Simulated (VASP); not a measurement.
Computed with LDA (Ceperley-Alder, Perdew-Zunger), VASP's LDA PAW potentials (set 64) (plane waves; VASP).

The input files of a VASP run:

### POSCAR
```
BN
1
    0.0000000000     1.8036645256     1.8036645256
    1.8036645256     0.0000000000     1.8036645256
    1.8036645256     1.8036645256     0.0000000000
B N
1 1
Direct
  0.0000000000   0.0000000000   0.0000000000
  0.2500000000   0.2500000000   0.2500000000
```

File KPOINTS:
```
Automatic
0
gamma
  12 12 12
```

### INCAR
```
LWAVE = F
LCHARG = F
NELM = 100
SIGMA = 0.01   ! width (eV)
PREC = Accurate
LEPSILON = T
EDIFF = 1E-8   ! SCF stop (eV)
LREAL = F
LASPH = T   ! aspherical one-centre terms
ISMEAR = 0
ENCUT = 520   ! plane-wave cut-off (eV)
ALGO = Normal
SYSTEM = BN
```

POTCAR, in this order: B N (LDA.64 set). Program: vasp_std.

Output

OUTCAR:
```


 HEAD OF MICROSCOPIC STATIC DIELECTRIC TENSOR (INDEPENDENT PARTICLE, excluding Hartree and local field effects)
 ------------------------------------------------------
           4.740862     0.000000    -0.000000
           0.000000     4.740862     0.000000
           0.000000     0.000000     4.740862
 ------------------------------------------------------

 MACROSCOPIC STATIC DIELECTRIC TENSOR (including local field effects in DFT)
 ------------------------------------------------------
           4.584561    -0.000000    -0.000000
           0.000000     4.584561     0.000000
          -0.000000    -0.000000     4.584561
 ------------------------------------------------------

 PIEZOELECTRIC TENSOR (including local field effects)  for field in x, y, z        (e  Angst)
          XX          YY          ZZ          XY          YZ          ZX
  --------------------------------------------------------------------------------
  x    -0.00000    -0.00000    -0.00000     0.00000    -0.75283     0.00000
  y     0.00000     0.00000    -0.00000     0.00000     0.00000    -0.75283
  z     0.00000     0.00000    -0.00000    -0.75283     0.00000     0.00000

 PIEZOELECTRIC TENSOR (including local field effects)  for field in x, y, z        (C/m^2)
          XX          YY          ZZ          XY          YZ          ZX
  --------------------------------------------------------------------------------
  x    -0.00000    -0.00000    -0.00000     0.00000    -1.02781     0.00000
  y     0.00000     0.00000    -0.00000     0.00000     0.00000    -1.02781
  z     0.00000     0.00000    -0.00000    -1.02781     0.00000     0.00000

 BORN EFFECTIVE CHARGES (including local field effects) (in |e|, cummulative output)
 ---------------------------------------------------------------------------------
 ion    1
    1     1.88333     0.00000    -0.00000
    2    -0.00000     1.88333     0.00000
    3    -0.00000     0.00000     1.88333
 ion    2
    1    -1.88333     0.00000     0.00000
    2     0.00000    -1.88333    -0.00000
    3     0.00000    -0.00000    -1.88333
```
(Selected blocks of OUTCAR.)

### OUTCAR
```
 val. band max:        7.4690793318   @ k =   0.0000   0.0000   0.0000

 cond. band min:      11.8200481217   @ k =   0.5000   0.5000   0.0000


 Fermi energy:         7.5657635680

 k-point     1 :       0.0000    0.0000    0.0000
  band No.  band energies     occupation
      1     -12.6729      2.00000
      2       7.4691      2.00000
      3       7.4691      2.00000
      4       7.4691      2.00000
      5      16.1821      0.00000
      6      16.1821      0.00000
      7      16.1821      0.00000
      8      18.0127      0.00000

 k-point     2 :       0.0833    0.0000    0.0000
  band No.  band energies     occupation
      1     -12.5023      2.00000
      2       6.5598      2.00000
      3       7.2856      2.00000
      4       7.2856      2.00000
      5      16.4227      0.00000
      6      16.4586      0.00000
      7      16.4586      0.00000
      8      18.5399      0.00000

 k-point     3 :       0.1667    0.0000    0.0000
  band No.  band energies     occupation
      1     -11.9969      2.00000
      2       4.4617      2.00000
      3       6.8401      2.00000
      4       6.8401      2.00000
      5      16.8038      0.00000
      6      17.0988      0.00000
      7      17.0988      0.00000
      8      19.7872      0.00000

 k-point     4 :       0.2500    0.0000    0.0000
  band No.  band energies     occupation
      1     -11.1782      2.00000
      2       1.9892      2.00000
      3       6.3273      2.00000
      4       6.3273      2.00000
      5      17.1666      0.00000
      6      17.7079      0.00000
      7      17.7079      0.00000
      8      21.0307      0.00000

 k-point     5 :       0.3333    0.0000    0.0000
  band No.  band energies     occupation
      1     -10.1061      2.00000
      2      -0.4173      2.00000
      3       5.8908      2.00000
      4       5.8909      2.00000
      5      17.4798      0.00000
      6      18.0181      0.00000
      7      18.0181      0.00000
...
```

The compound is BN in the zinc blende structure. This cell is one point of a volume scan, at 1.02 of the reference volume.
